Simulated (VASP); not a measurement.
```xyz
6
Lattice="0.0000 3.4725 3.4725 3.4725 0.0000 3.4725 3.4725 3.4725 0.0000" Properties=species:S:1:pos:R:3 pbc="T T T"
Y      0.0000     0.0000     0.0000
Mn     1.7362     1.7362     1.7362
Ni     2.6098     2.6098     4.3352
Ni     2.6098     4.3352     2.6098
Ni     4.3352     4.3352     4.3352
Ni     4.3352     2.6098     2.6098
```

These are PBEsol GGA, VASP's PBE PAW potentials (set 64) (plane waves; VASP 6.6.1) values and carry that method's errors. Numerical set-up: 300 eV cut-off, 6×6×6 Γ-centred mesh, Gaussian smearing of 0.14 eV, potentials Y_sv Mn_pv Ni.

At this cut-off the stress carries a Pulay error, which pulls relaxed volumes low. Energy and stress use the plane-wave basis of the starting cell. The run has a spin-polarised start. Other spin orders were not tried in this run.

Question: The ions, cell shape and volume are relaxed. Which structure does the run end with?

Answer: 
```xyz
6
Lattice="0.0000 3.4134 3.4134 3.4134 0.0000 3.4134 3.4134 3.4134 0.0000" Properties=species:S:1:pos:R:3 pbc="T T T"
Y      0.0000     0.0000     0.0000
Mn     1.7067     1.7067     1.7067
Ni     2.5673     2.5673     4.2596
Ni     2.5673     4.2596     2.5673
Ni     4.2596     4.2596     4.2596
Ni     4.2596     2.5673     2.5673
```
Space group F-43m (216), at a tolerance of 0.03 Å. The cell ends with 5.37 μB, on the sites -0.01 3.79 0.35 0.35 0.35 0.35 μB.

Question: How do energy and volume change from the first to the last step?

Answer: The energy (σ→0) changes by -16.9 meV/atom and the volume by -5.0 %, in 11 ionic steps.

The structure comes from a computed database's YMnNi4 entry; how it stands against other phases isn't given here. This run relaxes it. Symmetry was kept, so distortions that lower it aren't found. The run is one of a series of settings (EDIFFG = -0.01, IBRION = 2, ISIF = 3, NSW = 50 against the base run), some of them coarse on purpose.
